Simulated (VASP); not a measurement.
# LiTaS2 (P-3m1) in VASP: single point with PBE

Aim: the single point of LiTaS2 with PBE.

All numbers are computed with VASP 6.6.1; they aren't measurements. Logs are shortened: lines on timing, memory, paths and dates and some standing lists are left out, and cuts for length are marked.

**1. The structure**

It takes space group P-3m1 (No. 164, trigonal). Conventional cell: a = 3.370 Å, b = 3.370 Å, c = 6.498 Å, α = 90.00°, β = 90.00°, γ = 120.00°. Li (site symmetry -3m) has 6 S at 2.56 Å as nearest neighbours. Ta (site symmetry -3m) has 6 S at 2.51 Å as nearest neighbours. Around S (site symmetry 3m) lie 3 Ta at 2.51 Å and 3 Li at 2.56 Å.

The cell was built by a generator and needn't be a form met in nature.

**2. Single point, PBE**

INCAR

```
  PREC = Accurate
  ENCUT = 520
  EDIFF = 1E-6
  ISMEAR = 0
  SIGMA = 0.1
  LREAL = False
  LASPH = True
  NELM = 100
  ALGO = Fast
  ISIF = 2
  LWAVE = False
  LCHARG = False
  GGA = PE
  NBANDS = 21
```

KPOINTS

```
regular mesh
0
Gamma
  15 15 8
```

POSCAR

```
LiTaS2
1.0
    3.3695729770      0.0000000000      0.0000000000
   -1.6847864885      2.9181357980      0.0000000000
    0.0000000000      0.0000000000      6.4977394994
Li Ta S
1 1 2
Direct
    0.0000000000      0.0000000000      0.0000000000
    0.0000000000      0.0000000000      0.5000000000
    0.3333333333      0.6666666667      0.7447242996
    0.6666666667      0.3333333333      0.2552757004
```

Potentials or basis: VASP PAW PBE potentials, release 64 (Li_sv, Ta_pv, S).

The run is started by

```
$ cat potpaw_PBE.64/Li_sv/POTCAR potpaw_PBE.64/Ta_pv/POTCAR potpaw_PBE.64/S/POTCAR > POTCAR
$ mpirun -np 1 vasp_std > vasp.out
```

OUTCAR:

```text
PREC = Accurate
   ENCUT = 520
   EDIFF = 1E-6
   ISMEAR = 0
   LREAL = False
   LASPH = True
   NELM = 100
   ISIF = 2
   GGA = PE

 ion  position               nearest neighbor table
   1  0.000  0.000  0.000-   3 2.56   4 2.56   4 2.56   3 2.56   4 2.56   3 2.56
   2  0.000  0.000  0.500-   3 2.51   4 2.51   4 2.51   3 2.51   4 2.51   3 2.51
   3  0.333  0.667  0.745-   2 2.51   2 2.51   2 2.51   1 2.56   1 2.56   1 2.56
   4  0.667  0.333  0.255-   2 2.51   2 2.51   2 2.51   1 2.56   1 2.56   1 2.56

  LATTYP: Found a hexagonal cell.
 ALAT       =     3.3695729770
 C/A-ratio  =     1.9283569591

  Lattice vectors:

 A1 = (   3.3695729770,   0.0000000000,   0.0000000000)
 A2 = (  -1.6847864885,   2.9181357980,   0.0000000000)
 A3 = (   0.0000000000,   0.0000000000,   6.4977394994)

Analysis of symmetry for initial positions (statically):
=====================================================================
 Subroutine PRICEL returns:
 Original cell was already a primitive cell.

 Routine SETGRP: Setting up the symmetry group for a
 hexagonal supercell.

 Subroutine GETGRP returns: Found 12 space group operations
 (whereof 12 operations were pure point group operations)
 out of a pool of 24 trial point group operations.

The static configuration has the point symmetry D_3d.

Analysis of symmetry for dynamics (positions and initial velocities):
=====================================================================
 Subroutine PRICEL returns:
 Original cell was already a primitive cell.

 Routine SETGRP: Setting up the symmetry group for a
 hexagonal supercell.

 Subroutine GETGRP returns: Found 12 space group operations
 (whereof 12 operations were pure point group operations)
 out of a pool of 24 trial point group operations.

The dynamic configuration has the point symmetry D_3d.

 Subroutine INISYM returns: Found 12 space group operations
 (whereof 12 operations are pure point group operations),
 and found     1 'primitive' translations

----------------------------------------------------------------------------------------

                                     Primitive cell

  volume of cell :      63.8914

  direct lattice vectors                    reciprocal lattice vectors
     3.369572977  0.000000000  0.000000000     0.296773510  0.171342266  0.000000000
    -1.684786488  2.918135798  0.000000000     0.000000000  0.342684532  0.000000000
     0.000000000  0.000000000  6.497739499     0.000000000  0.000000000  0.153899675

  length of vectors
     3.369572977  3.369572977  6.497739499     0.342684532  0.342684532  0.153899675

  position of ions in fractional coordinates (direct lattice)
     0.000000000  0.000000000  0.000000000
     0.000000000  0.000000000  0.500000000
     0.333333333  0.666666667  0.744724300
     0.666666667  0.333333333  0.255275700

  ion indices of the primitive-cell ions
   primitive index   ion index
                 1           1
                 2           2
                 3           3
                 4           4

----------------------------------------------------------------------------------------

 KPOINTS: regular mesh

Automatic generation of k-mesh.
 Grid dimensions read from file:
 generate k-points for:   15   15    8

 Generating k-lattice:

  Cartesian coordinates                     Fractional coordinates (reciprocal lattice)
     0.019784901  0.011422818  0.000000000     0.066666667  0.000000000  0.000000000
     0.000000000  0.022845635  0.000000000     0.000000000  0.066666667  0.000000000
     0.000000000  0.000000000  0.019237459     0.000000000  0.000000000  0.125000000

  Length of vectors
     0.022845635  0.022845635  0.019237459

  Shift w.r.t. Gamma in fractional coordinates (k-lattice)
     0.000000000  0.000000000  0.000000000

 Subroutine IBZKPT returns following result:
 ===========================================

 Found    192 irreducible k-points:

 Following reciprocal coordinates:
            Coordinates               Weight
  0.000000  0.000000  0.000000      1.000000
  0.066667  0.000000  0.000000      6.000000
  0.133333  0.000000  0.000000      6.000000
  0.200000 -0.000000  0.000000      6.000000
  0.266667  0.000000  0.000000      6.000000
  0.333333 -0.000000  0.000000      6.000000
[... 16 lines left out ...]
  0.333333  0.200000  0.000000     12.000000
  0.400000  0.200000  0.000000      6.000000
 [... further k-points ...]
   k-points           NKPTS =    192   k-points in BZ     NKDIM =    192   number of bands    NBANDS=     21
   number of dos      NEDOS =    301   number of ions     NIONS =      4
   total plane-waves  NPLWV =  37632
   dimension x,y,z NGX =    28 NGY =   28 NGZ =   48
   dimension x,y,z NGXF=    56 NGYF=   56 NGZF=   96
   ions per type =               1   1   2
   NGX,Y,Z   is equivalent  to a cutoff of  13.81, 13.81, 12.28 a.u.
   NGXF,Y,Z  is equivalent  to a cutoff of  27.63, 27.63, 24.56 a.u.
 SYSTEM =  unknown system
   PREC   = accura    normal or accurate (medium, high low for compatibility)
   ISTART =      0    job   : 0-new  1-cont  2-samecut
   ICHARG =      2    charge: 1-file 2-atom 10-const
   ISPIN  =      1    spin polarized calculation?
   LNONCOLLINEAR =      F non collinear calculations
   LSORBIT =      F    spin-orbit coupling
   LASPH  =      T    aspherical Exc in radial PAW
   ENCUT  =  520.0 eV  38.22 Ry    6.18 a.u.   6.27  6.27 12.08*2*pi/ulx,y,z
   NELM   =    100;   NELMIN=  2; NELMDL= -5     # of ELM steps
   EDIFF  = 0.1E-05   stopping-criterion for ELM
   LREAL  =      F    real-space projection
   EDIFFG = 0.1E-04   stopping-criterion for IOM
   NSW    =      0    number of steps for IOM
   IBRION =     -1    ionic relax: 0-MD 1-quasi-New 2-CG
   NFREE  =      0    steps in history (QN), initial steepest desc. (CG)
   ISIF   =      2    stress and relaxation
   ISYM   =      2    0-nonsym 1-usesym 2-fastsym
   POTIM  = 0.5000    time-step for ionic-motion
   TEBEG  =    0.0;   TEEND  =   0.0 temperature during run
   PSTRESS=    0.0 pullay stress
   NELECT =      26.0000    total number of electrons
   NUPDOWN=      -1.0000    fix difference up-down
   EMIN   =  10.00;   EMAX   =-10.00  energy-range for DOS
   EFERMI =   0.00;   METHOD = LEGACY
   ISMEAR =     0;   SIGMA  =   0.10  broadening in eV -4-tet -1-fermi 0-gaus
   EFERMI_NEDOS =   21; number of points for ismear=-14 and -15
   IALGO  =     68    algorithm
   IMIX   =      4    mixing-type and parameters
     AMIX     =   0.40;   BMIX     =  1.00
     AMIX_MAG =   1.60;   BMIX_MAG =  1.00
  volume/ion in A,a.u.               =      15.97       107.79
  Fermi-wavevector in a.u.,A,eV,Ry     =   1.213161  2.292542 20.024501  1.471759
  Thomas-Fermi vector in A             =   2.348622
   LORBIT       =      0    0 simple, 1 ext, 2 COOP (PROOUT), +10 PAW based schemes
   GGA     = PE    functional components
   LHFCALC =     F    Hartree Fock is set to
   AEXX    =    0.0000 exact exchange contribution
   IVDW    =     0    specifies the selected vdW correction
   LEPSILON=     F    determine dielectric tensor
   LRPA    =     F    only Hartree local field effects (RPA)
 non-spin polarized calculation
 RMM-DIIS sequential band-by-band and
 Gauss-broadening in eV      SIGMA  =   0.10
  energy-cutoff  :      520.00
  volume of cell :       63.89
 maximum number of plane-waves:      1753
 NGX is ok and might be reduce to    28
   NGX = 13   NGY = 13   NGZ = 25

 number of electron      26.0000004 magnetization

 Free energy of the ion-electron system (eV)
  ---------------------------------------------------
  ext. energy  EPLUGINS =         0.00000000
  ---------------------------------------------------
  free energy    TOTEN  =       -26.45441252 eV

  energy without entropy =      -26.44550077  energy(sigma->0) =      -26.44995664

 E-fermi :   6.5804     XC(G=0): -10.6141

 val. band max:        6.5744875995   @ k =   0.2000   0.1333   0.1250
 cond. band min:       6.5932837828   @ k =   0.2667   0.2000   0.1250
 fundamental gap:      0.0187961834
 Fermi energy:         6.5803701791

 k-point     1 :       0.0000    0.0000    0.0000
  band No.  band energies     occupation
      1     -40.2602      2.00000
      2     -28.8528      2.00000
      3     -28.8137      2.00000
      4     -28.8137      2.00000
      5      -8.8730      2.00000
      6      -7.5186      2.00000
[... 13 lines left out ...]
     20      13.7854      0.00000
     21      13.7857      0.00000

 k-point     2 :       0.0667    0.0000    0.0000
  band No.  band energies     occupation
      1     -40.2600      2.00000
      2     -28.8506      2.00000
      3     -28.8254      2.00000
      4     -28.8164      2.00000
      5      -8.8120      2.00000
      6      -7.5025      2.00000
[... 13 lines left out ...]
     20      13.7498      0.00000
     21      13.9905      0.00000

 k-point     3 :       0.1333    0.0000    0.0000
  band No.  band energies     occupation
      1     -40.2594      2.00000
      2     -28.8585      2.00000
      3     -28.8442      2.00000
      4     -28.8240      2.00000
      5      -8.6349      2.00000
      6      -7.4562      2.00000
[... 13 lines left out ...]
     20      13.7566      0.00000
     21      14.5422      0.00000

 k-point     4 :       0.2000   -0.0000    0.0000
  band No.  band energies     occupation
      1     -40.2586      2.00000
      2     -28.9066      2.00000
      3     -28.8353      2.00000
      4     -28.8350      2.00000
      5      -8.3597      2.00000
      6      -7.3851      2.00000
[... 13 lines left out ...]
     20      13.5371      0.00000
     21      14.4189      0.00000

 k-point     5 :       0.2667    0.0000    0.0000
  band No.  band energies     occupation
      1     -40.2577      2.00000
      2     -28.9613      2.00000
      3     -28.8481      2.00000
      4     -28.8244      2.00000
      5      -8.0202      2.00000
      6      -7.2953      2.00000
[... 13 lines left out ...]
     20      13.1221      0.00000
     21      14.3609      0.00000

 k-point     6 :       0.3333   -0.0000    0.0000
  band No.  band energies     occupation
      1     -40.2568      2.00000
      2     -29.0131      2.00000
      3     -28.8604      2.00000
      4     -28.8143      2.00000
      5      -7.6757      2.00000
      6      -7.1865      2.00000
[... 13 lines left out ...]
     20      13.2741      0.00000
     21      13.7552      0.00000

 k-point     7 :       0.4000   -0.0000    0.0000
  band No.  band energies     occupation
      1     -40.2561      2.00000
      2     -29.0532      2.00000
      3     -28.8699      2.00000
      4     -28.8063      2.00000
      5      -7.4236      2.00000
      6      -7.0428      2.00000
[... 13 lines left out ...]
     20      13.0145      0.00000
     21      13.5215      0.00000
[... 291 lines left out ...]
      1     -40.2556      2.00000
      2     -29.0611      2.00000
      3     -28.9027      2.00000
      4     -28.7999      2.00000
      5      -7.2164      2.00000
      6      -6.9076      2.00000
[... 13 lines left out ...]
     20      12.5536      0.00000
     21      13.5097      0.00000

 k-point    21 :       0.2000    0.2000    0.0000
  band No.  band energies     occupation
      1     -40.2566      2.00000
      2     -29.0015      2.00000
      3     -28.8880      2.00000
      4     -28.8118      2.00000
      5      -7.5665      2.00000
      6      -7.1843      2.00000
[... 13 lines left out ...]
     20      12.8495      0.00000
     21      13.7341      0.00000

 k-point    22 :       0.2667    0.2000    0.0000
  band No.  band energies     occupation
      1     -40.2559      2.00000
      2     -29.0258      2.00000
      3     -28.9108      2.00000
      4     -28.8043      2.00000
      5      -7.2808      2.00000
      6      -7.0947      2.00000
[... 13 lines left out ...]
     20      12.7423      0.00000
     21      13.7759      0.00000

 k-point    23 :       0.3333    0.2000    0.0000
  band No.  band energies     occupation
      1     -40.2555      2.00000
      2     -29.0410      2.00000
      3     -28.9274      2.00000
      4     -28.7993      2.00000
      5      -7.1342      2.00000
      6      -6.9634      2.00000
[... 13 lines left out ...]
     20      12.9782      0.00000
     21      14.1819      0.00000

 k-point    24 :       0.4000    0.2000    0.0000
  band No.  band energies     occupation
      1     -40.2553      2.00000
      2     -29.0462      2.00000
      3     -28.9336      2.00000
      4     -28.7975      2.00000
      5      -7.1032      2.00000
      6      -6.8907      2.00000
[... 13 lines left out ...]
     20      13.2820      0.00000
     21      14.1187      0.00000

 [... further k-points ...]

------------------------ aborting loop because EDIFF is reached ----------------------------------------

  FORCE on cell =-STRESS in cart. coord.  units (eV):
  Direction    XX          YY          ZZ          XY          YZ          ZX
  --------------------------------------------------------------------------------------
  -------------------------------------------------------------------------------------
  Total       -0.0110935     -0.0110935     -0.0099271      0.0000000      0.0000000      0.0000000
  in kB       -0.2781870     -0.2781870     -0.2489381      0.0000000      0.0000000      0.0000000
  external PRESSURE =      -0.2684374 kB  Pullay stress =       0.0000000 kB

 VOLUME and BASIS-vectors are now :
 -----------------------------------------------------------------------------
  energy-cutoff  :      520.00
  volume of cell :       63.89
      direct lattice vectors                 reciprocal lattice vectors
     3.369572977  0.000000000  0.000000000     0.296773510  0.171342266  0.000000000
    -1.684786488  2.918135798  0.000000000     0.000000000  0.342684532  0.000000000
     0.000000000  0.000000000  6.497739499     0.000000000  0.000000000  0.153899675

 POSITION                                       TOTAL-FORCE (eV/Angst)
 -----------------------------------------------------------------------------------
      0.00000      0.00000      0.00000        -0.000000      0.000000      0.000000
      0.00000      0.00000      3.24887        -0.000000      0.000000      0.000000
     -0.00000      1.94542      4.83902         0.000000     -0.000000      0.011161
      1.68479      0.97271      1.65872        -0.000000      0.000000     -0.011161
 -----------------------------------------------------------------------------------
    total drift:                               -0.000000     -0.000000      0.000000

  FREE ENERGIE OF THE ION-ELECTRON SYSTEM (eV)
  ---------------------------------------------------
  free  energy   TOTEN  =       -26.4544125197 eV

  energy  without entropy=      -26.4455007672  energy(sigma->0) =      -26.44995664
```

It took 6.5 min on 1 thread of Intel Xeon Platinum 8488C (Sapphire Rapids), shared host; peak memory 0.37 GiB.

Results:

* Free energy: -26.4544 eV
* Largest force: 0.011 eV/Å
* Band gap on the k mesh: none (metal or under the smearing width)

Forces in eV/Å, atoms in the order of the input:
```
Li   0.000  0.000  0.000
Ta   0.000  0.000  0.000
S    0.000  0.000  0.011
S    0.000  0.000 -0.011
```

Caveat: the cutoff is under 1.25 times the usual one of these potentials, so pressure, stress and relaxed cells hold a basis-set (Pulay) error. Spin-orbit coupling is left out, which matters for the levels of Ta.
